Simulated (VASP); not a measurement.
# A VASP study of TiO2 (Anatase) (PBE): structure first, properties next, part 2 of 4

How well does PBE reproduce what experiment finds for TiO2 (Anatase)? The cell is relaxed first, and properties follow on it. The start is a cell from a database of measured crystal structures.

VASP 6.6.1, plane waves and PAW; the level of theory is named at each step.

So far, gap on the k-mesh (eV): step 2 (relaxing cell and atoms (PBE)) 2.13. The relaxed cell has a = 3.803, c = 9.707 Å (conventional setting).

### Step 3. Second relaxation

Level of this step: PBE; plane waves and PAW (Ti_sv, O) (VASP).

The basis stayed that of the start cell while the cell moved. A rerun from the cell reached resets it; the error of the finite cutoff stays.

The input, INCAR:

```
SYSTEM = TiO2
PREC = Accurate
ENCUT = 520
EDIFF = 1E-06
NELM = 100
ISMEAR = 0
SIGMA = 0.05
LREAL = .FALSE.
ALGO = Normal
GGA = PE
NBANDS = 30
LASPH = .TRUE.
LORBIT = 11
LWAVE = .FALSE.
LCHARG = .FALSE.
KPAR = 4
IBRION = 2
NSW = 60
ISIF = 3
EDIFFG = -0.01
```

The input, POSCAR:

```
TiO2
1.0
   -1.9015196885      1.9015196885      4.8532805908
    1.9015196885     -1.9015196885      4.8532805908
    1.9015196885      1.9015196885     -4.8532805908
Ti O
2 4
Direct
    0.0000000000      0.0000000000      0.0000000000
    0.7500000000      0.2500000000      0.5000000000
    0.2065503743      0.2065503743      0.0000000000
    0.9565503743      0.4565503743      0.5000000000
    0.5434496257      0.0434496257      0.5000000000
    0.7934496257      0.7934496257      0.0000000000
```

The input, KPOINTS:

```
Automatic mesh
0
Gamma
8 8 8
0 0 0
```

PAW data sets: Ti_sv and O (PBE family, release 64).

The run is started by

```
$ mpirun -np 4 vasp_std
```

The log of the run:

```text
[... set-up lines as in an earlier step ...]
 entering main loop
       N       E                     dE             d eps       ncg     rms          rms(c)
DAV:   1     0.669252671564E+03    0.66925E+03   -0.24780E+04  3540   0.185E+03
DAV:   2     0.367885395769E+02   -0.63246E+03   -0.60129E+03  3922   0.543E+02
DAV:   3    -0.662942236481E+02   -0.10308E+03   -0.10117E+03  5276   0.203E+02
DAV:   4    -0.711431535986E+02   -0.48489E+01   -0.48436E+01  5100   0.445E+01
DAV:   5    -0.713536062457E+02   -0.21045E+00   -0.21041E+00  4830   0.729E+00    0.313E+01
DAV:   6    -0.543950675098E+02    0.16959E+02   -0.10733E+02  4668   0.967E+01    0.118E+01
DAV:   7    -0.540672902961E+02    0.32778E+00   -0.16586E+01  4586   0.331E+01    0.825E+00
DAV:   8    -0.538913133471E+02    0.17598E+00   -0.25647E+00  4256   0.157E+01    0.312E+00
DAV:   9    -0.538646057936E+02    0.26708E-01   -0.46857E-01  5154   0.550E+00    0.115E+00
DAV:  10    -0.538685908381E+02   -0.39850E-02   -0.74219E-02  4230   0.232E+00    0.485E-01
DAV:  11    -0.538655010287E+02    0.30898E-02   -0.22964E-02  4760   0.992E-01    0.112E-01
DAV:  12    -0.538655449833E+02   -0.43955E-04   -0.29501E-03  4074   0.502E-01    0.714E-02
DAV:  13    -0.538654960952E+02    0.48888E-04   -0.21941E-04  4418   0.137E-01    0.155E-02
DAV:  14    -0.538655020171E+02   -0.59218E-05   -0.50867E-05  5398   0.426E-02    0.989E-03
DAV:  15    -0.538655019558E+02    0.61246E-07   -0.14842E-05  3868   0.271E-02    0.503E-03
DAV:  16    -0.538655016201E+02    0.33574E-06   -0.28709E-06  3048   0.170E-02
   1 F= -.53865502E+02 E0= -.53865502E+02  d E =-.538655E+02
 curvature:   0.00 expect dE= 0.000E+00 dE for cont linesearch  0.000E+00
 trial: gam= 0.00000 g(F)=  0.373E-05 g(S)=  0.750E-05 ort = 0.000E+00 (trialstep = 0.100E+01)
 search vector abs. value=  0.112E-04
 reached required accuracy - stopping structural energy minimisation
```

Elapsed: 2.2 min, on 4 MPI ranks of AMD EPYC 7R43, shared host; peak memory 1.1 GiB; 8.5 min of CPU time.

From OUTCAR (step 3):

```text
  LATTYP: Found a body centered tetragonal cell.
 ALAT       =     3.8030393770
 C/A-ratio  =     2.5523167707

 Found     59 irreducible k-points:

   ENCUT  =  520.0 eV  38.22 Ry    6.18 a.u.  10.32 10.32 10.32*2*pi/ulx,y,z

   NELECT =      48.0000    total number of electrons

 E-fermi :   3.3559

 k-point     1 :       0.0000    0.0000    0.0000
  band No.  band energies     occupation
    ...
     20       2.3248      2.00000
     21       2.3248      2.00000
     22       2.3377      2.00000
     23       2.7064      2.00000
     24       2.7064      2.00000
     25       5.2210      0.00000
     26       5.8846      0.00000
     27       7.0626      0.00000
     28       7.0626      0.00000
     29       7.0728      0.00000
    ...

 k-point     2 :       0.1250    0.0000   -0.0000
  band No.  band energies     occupation
    ...
     20       1.9946      2.00000
     21       2.2565      2.00000
     22       2.3563      2.00000
     23       2.4773      2.00000
     24       2.7187      2.00000
     25       5.5563      0.00000
     26       5.9461      0.00000
     27       6.6589      0.00000
     28       6.8076      0.00000
     29       7.0104      0.00000
    ...

  Total        0.0187490      0.0187490      0.0151555      0.0000000      0.0000000      0.0000000
  in kB        0.4279491      0.4279491      0.3459256      0.0000000      0.0000000      0.0000000
  external PRESSURE =       0.4006079 kB  Pullay stress =       0.0000000 kB

  energy-cutoff  :      520.00
  volume of cell :       70.19
      direct lattice vectors                 reciprocal lattice vectors
    -1.901519689  1.901519689  4.853280591     0.000000000  0.262947580  0.103023098
     1.901519689 -1.901519689  4.853280591     0.262947580  0.000000000  0.103023098
     1.901519689  1.901519689 -4.853280591     0.262947580  0.262947580  0.000000000

 POSITION                                       TOTAL-FORCE (eV/Angst)
 -----------------------------------------------------------------------------------
      0.00000      0.00000      0.00000         0.000000      0.000000      0.000000
      0.00000      1.90152      2.42664         0.000000      0.000000      0.000000
      0.00000      0.00000      2.00489        -0.000000      0.000000     -0.004398
      0.00000      1.90152      4.43153         0.000000     -0.000000     -0.004398
     -0.00000      1.90152      0.42175         0.000000     -0.000000      0.004398
      0.00000      0.00000      7.70167        -0.000000      0.000000      0.004398
 -----------------------------------------------------------------------------------
    total drift:                                0.000000      0.000000      0.000000

  FREE ENERGIE OF THE ION-ELECTRON SYSTEM (eV)
  ---------------------------------------------------
  free  energy   TOTEN  =       -53.8655016201 eV

  energy  without entropy=      -53.8655016201  energy(sigma->0) =      -53.86550162

 total charge
# of ion       s       p       d       tot
------------------------------------------
    1        2.218   6.282   1.721  10.221
    2        2.218   6.282   1.721  10.221
    3        1.571   3.493   0.000   5.064
    4        1.571   3.493   0.000   5.064
    5        1.571   3.493   0.000   5.064
    6        1.571   3.493   0.000   5.064
--------------------------------------------------
tot         10.720  26.536   3.442  40.698

[... 5 parts as in an earlier step ...]

[... 7 further parts left out ...]
```

CONTCAR:

```
TiO2
   1.00000000000000
    -1.9015196885000001    1.9015196885000001    4.8532805907999998
     1.9015196885000001   -1.9015196885000001    4.8532805907999998
     1.9015196885000001    1.9015196885000001   -4.8532805907999998
  Ti              O
     2     4
Direct
     0.0000000000000000    0.0000000000000000    0.0000000000000000
     0.7500000000000000    0.2500000000000000    0.5000000000000000
     0.2065503743000008    0.2065503743000008    0.0000000000000000
     0.9565503743000008    0.4565503743000008    0.5000000000000000
     0.5434496256999992    0.0434496256999992    0.5000000000000000
     0.7934496256999992    0.7934496256999992    0.0000000000000000
```

Little changed from the start: no atom moved by 0.005 Å and no cell edge by 0.1 %.

Numbers from this step:

```yaml
free_energy_toten: -53.8655 eV
pressure: 0.04006 GPa
scf_cycles_over_all_ionic_steps: 16
gap_on_the_k_mesh: 2.127 eV
```

It ends with a largest force of 0.004 eV/Å and a pressure of 0.04 GPa. The volume moved by under 0.01 %: the run met its threshold at the first step.

### Step 4. Single point with fields (PBE)

A single point on the relaxed cell gives a clean self-consistent state, with density, ELF and potential written out.

INCAR, as its differences from that of step 3:

```diff
@@ -14,7 +14,5 @@
 LWAVE = .FALSE.
-LCHARG = .FALSE.
-KPAR = 4
-IBRION = 2
-NSW = 60
-ISIF = 3
-EDIFFG = -0.01
+LCHARG = .TRUE.
+ISIF = 2
+LELF = .TRUE.
+LVHAR = .TRUE.
```

POSCAR is that of step 3.

KPOINTS is that of step 3.

The run is started by

```
$ mpirun -np 4 vasp_std
```

The log of the run:

```text
[banner, memory and clock lines left out]
running    4 mpi-ranks, on    1 nodes
 distrk:  each k-point on    4 cores,    1 groups
 distr:  one band on    1 cores,    4 groups

 POSCAR found type information on POSCAR TiO
 POSCAR found :  2 types and       6 ions
 LDA part: xc-table for (Slater+PW92), standard interpolation
|                                                                             |
|           W    W    AA    RRRRR   N    N  II  N    N   GGGG   !!!           |
|           W    W   A  A   R    R  NN   N  II  NN   N  G    G  !!!           |
|           W    W  A    A  R    R  N N  N  II  N N  N  G       !!!           |
|           W WW W  AAAAAA  RRRRR   N  N N  II  N  N N  G  GGG   !            |
|           WW  WW  A    A  R   R   N   NN  II  N   NN  G    G                |
|           W    W  A    A  R    R  N    N  II  N    N   GGGG   !!!           |
|                                                                             |
|     The number of bands has been changed from the values supplied in        |
|     The orbitals not found in the WAVECAR file will be initialized with     |
|     random numbers, which is usually adequate. For correlated               |
|     calculations, however, you should redo the groundstate calculation.     |
|     I found NBANDS = 30. Now, NBANDS = 32.                                  |
|                                                                             |

 POSCAR, INCAR and KPOINTS ok, starting setup
 FFT: planning ... GRIDC
 FFT: planning ... GRID_SOFT
 FFT: planning ... GRID
 WAVECAR not read
 entering main loop
       N       E                     dE             d eps       ncg     rms          rms(c)
DAV:   1     0.659153378997E+03    0.65915E+03   -0.24383E+04  3776   0.173E+03
DAV:   2     0.296202656207E+02   -0.62953E+03   -0.58653E+03  4144   0.517E+02
DAV:   3    -0.667202004963E+02   -0.96340E+02   -0.94677E+02  5312   0.193E+02
DAV:   4    -0.711675070187E+02   -0.44473E+01   -0.44399E+01  5664   0.405E+01
DAV:   5    -0.713549616365E+02   -0.18745E+00   -0.18744E+00  4760   0.621E+00    0.313E+01
DAV:   6    -0.541497665485E+02    0.17205E+02   -0.92619E+01  5184   0.907E+01    0.114E+01
DAV:   7    -0.541082498851E+02    0.41517E-01   -0.16589E+01  5072   0.334E+01    0.884E+00
DAV:   8    -0.538740845178E+02    0.23417E+00   -0.78002E-01  5264   0.837E+00    0.518E+00
DAV:   9    -0.538999261561E+02   -0.25842E-01   -0.70313E-01  5328   0.796E+00    0.196E+00
DAV:  10    -0.538731063025E+02    0.26820E-01   -0.27614E-01  5304   0.535E+00    0.747E-01
DAV:  11    -0.538655951682E+02    0.75111E-02   -0.35919E-02  4832   0.126E+00    0.233E-01
DAV:  12    -0.538657068727E+02   -0.11170E-03   -0.37520E-03  4664   0.670E-01    0.126E-01
DAV:  13    -0.538655533128E+02    0.15356E-03   -0.13372E-03  5312   0.421E-01    0.572E-02
DAV:  14    -0.538655014131E+02    0.51900E-04   -0.17277E-04  4992   0.103E-01    0.139E-02
DAV:  15    -0.538655010165E+02    0.39660E-06   -0.16679E-05  5576   0.335E-02    0.584E-03
DAV:  16    -0.538655014525E+02   -0.43601E-06   -0.11604E-06  3208   0.106E-02
   1 F= -.53865501E+02 E0= -.53865501E+02  d E =-.128395E-22
```

The job ended after 2.9 min (4 MPI ranks; peak memory 0.55 GiB).

OUTCAR, selected parts (step 4):

```text
 Found     59 irreducible k-points:

   k-points           NKPTS =     59   k-points in BZ     NKDIM =     59   number of bands    NBANDS=     32

   NELECT =      48.0000    total number of electrons

 E-fermi :   3.4274

 k-point     1 :       0.0000    0.0000    0.0000
  band No.  band energies     occupation
    ...
     20       2.3247      2.00000
     21       2.3247      2.00000
     22       2.3377      2.00000
     23       2.7065      2.00000
     24       2.7065      2.00000
     25       5.2203      0.00000
     26       5.8838      0.00000
     27       7.0619      0.00000
     28       7.0619      0.00000
     29       7.0722      0.00000
    ...

 k-point     2 :       0.1250    0.0000   -0.0000
  band No.  band energies     occupation
    ...
     20       1.9945      2.00000
     21       2.2565      2.00000
     22       2.3563      2.00000
     23       2.4773      2.00000
     24       2.7188      2.00000
     25       5.5557      0.00000
     26       5.9453      0.00000
     27       6.6582      0.00000
     28       6.8069      0.00000
     29       7.0097      0.00000
    ...

  Total        0.0354235      0.0354235      0.0291750      0.0000000      0.0000000      0.0000000
  in kB        0.8085462      0.8085462      0.6659235      0.0000000      0.0000000      0.0000000
  external PRESSURE =       0.7610053 kB  Pullay stress =       0.0000000 kB

 POSITION                                       TOTAL-FORCE (eV/Angst)
 -----------------------------------------------------------------------------------
      0.00000      0.00000      0.00000         0.000000      0.000000      0.000000
      0.00000      1.90152      2.42664         0.000000      0.000000     -0.000000
      0.00000      0.00000      2.00489         0.000000      0.000000     -0.004450
      0.00000      1.90152      4.43153        -0.000000     -0.000000     -0.004450
     -0.00000      1.90152      0.42175         0.000000      0.000000      0.004450
      0.00000      0.00000      7.70167        -0.000000     -0.000000      0.004450
 -----------------------------------------------------------------------------------
    total drift:                                0.000000      0.000000      0.000000

  FREE ENERGIE OF THE ION-ELECTRON SYSTEM (eV)
  ---------------------------------------------------
  free  energy   TOTEN  =       -53.8655014525 eV

  energy  without entropy=      -53.8655014525  energy(sigma->0) =      -53.86550145

[... 9 parts as in an earlier step ...]

[... 5 further parts left out ...]
```

Numbers from this step:

```yaml
scf_cycles: 16
bands: 32
fermi_energy: 3.427 eV
pressure: 0.07610 GPa
gap_on_the_k_mesh: 2.126 eV
```

Valence electrons inside each PAW sphere by angular momentum. Sphere charges, by row:

```
atom  s (e)  p (e)  d (e)  tot (e)
 Ti1  2.218  6.282  1.721    10.22
 Ti2  2.218  6.282  1.721    10.22
  O3  1.571  3.493      0    5.064
  O4  1.571  3.493      0    5.064
  O5  1.571  3.493      0    5.064
  O6  1.571  3.493      0    5.064
```

Valence density in the ac plane of the conventional cell at fractional y = 0.000, with atoms of Ti and O within 0.2 Å of it. It is the smooth field of the valence electrons, not physical close to the nuclei.

Values in e/Å³, 24 rows by 14 columns, each cell a mean:
```
10  6  2  1  1  3  6  7  5  2  1  1  4  8
 2  2  1  0  1  2  5  6  4  2  1  0  1  2
 1  1  0  0  0  1  1  2  1  1  0  0  0  1
 3  2  1  0  0  0  1  1  1  0  0  1  1  3
 7  5  2  1  1  2  4  5  3  1  1  1  3  6
 5  4  2  1  1  5 10 13  8  3  1  1  2  5
 1  1  1  0  1  4  8 10  6  2  1  0  1  1
 0  0  0  0  0  1  2  2  1  1  0  0  0  0
 0  0  0  0  0  0  1  1  1  0  0  0  0  0
 0  0  0  0  1  1  3  3  2  1  0  0  0  0
 0  0  0  0  1  3  6  7  5  2  0  0  0  0
 0  0  0  0  1  2  5  6  4  1  0  0  0  0
 0  0  0  0  0  1  1  1  1  0  0  0  0  0
 0  0  0  0  0  0  0  0  0  0  0  0  0  0
 0  0  0  0  0  0  0  0  0  0  0  0  0  0
 0  0  0  0  0  0  0  0  0  0  0  0  0  0
 0  0  0  0  0  0  0  0  0  0  0  0  0  0
 3  2  1  0  0  0  0  0  0  0  0  0  1  2
 7  5  2  0  0  0  0  0  0  0  0  1  3  6
 6  4  2  0  0  0  0  0  0  0  0  1  2  5
 2  1  1  0  0  0  0  0  0  0  0  0  1  1
 1  1  0  0  0  0  0  0  0  0  0  0  0  1
 5  3  1  0  0  0  0  0  0  0  0  1  2  4
13  8  3  1  1  1  2  3  2  1  1  1  5 10
```
Columns run along a (3.8 Å), rows up along c (9.7 Å), edges of the conventional cell, whose origin can differ from the input's. Atoms in or near the plane, at fractional coordinates: Ti at (0.00, 0.00), Ti at (0.50, 0.75), O at (0.00, 0.21), O at (0.50, 0.96), O at (0.50, 0.54), O at (0.00, 0.79).

ELF in the ac plane of the conventional cell at fractional y = 0.000, with atoms of Ti and O within 0.2 Å of it. It is the smooth field of the valence electrons, not physical close to the nuclei.

Ten even steps from '0' (0.01) to '9' (0.95), each cell a mean:
```
97426865784258
43126876774123
43213577652134
77631133211477
57841356422686
68733699842587
87512689741368
43201244320024
00012444432000
00147877876300
00258865787410
00157876886300
00025788764100
00002345431000
00000000000000
21100000000012
66420000001356
88752000003688
57873000015886
67874100025787
77642000003567
32210112100123
65201466530146
98524788862369
```
Columns run along a (3.8 Å), rows up along c (9.7 Å), edges of the conventional cell, whose origin can differ from the input's. Atoms in or near the plane, at fractional coordinates: Ti at (0.00, 0.00), Ti at (0.50, 0.75), O at (0.00, 0.21), O at (0.50, 0.96), O at (0.50, 0.54), O at (0.00, 0.79).

Electrostatic potential energy in the ac plane of the conventional cell at fractional y = 0.000, with atoms of Ti and O within 0.2 Å of it. With pseudopotentials it is smooth inside the atoms' cores, unlike the true potential.

Ten even steps from '_' (-59 eV) to '@' (7 eV), each cell a mean:
```
____--**%%==......**%%++..__
--==**%%%%++....::##%%##++--
##%%%%@@@@%%####%%%%@@%%%%%%
==**%%%%%%##****##%%%%%%##++
....**%%**--....::==##%%==..
..--####==..______::**%%++::
##%%%%%%++..______::**%%%%%%
@@@@@@%%##++----==**%%@@@@@@
@@@@@@@@@@%%%%##%%%%@@@@@@@@
@@@@@@@@@@##++==**%%@@@@@@@@
@@@@@@@@%%==......**@@@@@@@@
@@@@@@@@@@++::..--##@@@@@@@@
@@@@@@@@@@@@%%%%%%@@@@@@@@@@
@@@@@@@@@@@@@@@@@@@@@@@@@@@@
@@@@@@@@@@@@@@@@@@@@@@@@@@@@
@@@@@@@@@@@@@@@@@@@@@@@@@@@@
@@@@@@@@@@@@@@@@@@@@@@@@@@@@
++**@@@@@@@@@@@@@@@@@@@@%%++
..::**@@@@@@@@@@@@@@@@%%==..
..--##@@@@@@@@@@@@@@@@@@++..
**%%@@@@@@@@@@@@@@@@@@@@%%##
**##%%@@@@@@@@@@@@@@@@%%##**
..::==##%%@@@@@@@@@@%%**--..
____::**%%%%++++**%%##==..__
```
Columns run along a (3.8 Å; values clipped at the 3rd and 97th percentile), rows up along c (9.7 Å), edges of the conventional cell, whose origin can differ from the input's. Atoms in or near the plane, at fractional coordinates: Ti at (0.00, 0.00), Ti at (0.50, 0.75), O at (0.00, 0.21), O at (0.50, 0.96), O at (0.50, 0.54), O at (0.00, 0.79).

In this run the pressure is 0.08 GPa, small enough to go on.

(Part 2 of 4 ends here.)

[Lines on the potential files, build, host, timing and source positions are cut from VASP's logs without a mark.]

[Logs are printed without paths, hosts, clocks, repeated set-up lines and the standing remarks that a program may print on its own settings, such as how far it seeks lower states.]

[Hosts, paths, dates, database ids (printed as entryN), source tags and the programs' standing remarks are cut or masked in the printed files.]

[A measured line is paired with the nearest computed mode of its activity, which favours agreement.]

[In band tables of VASP the shares of atoms and orbitals are scaled to a sum of 1 inside the atoms' spheres.]
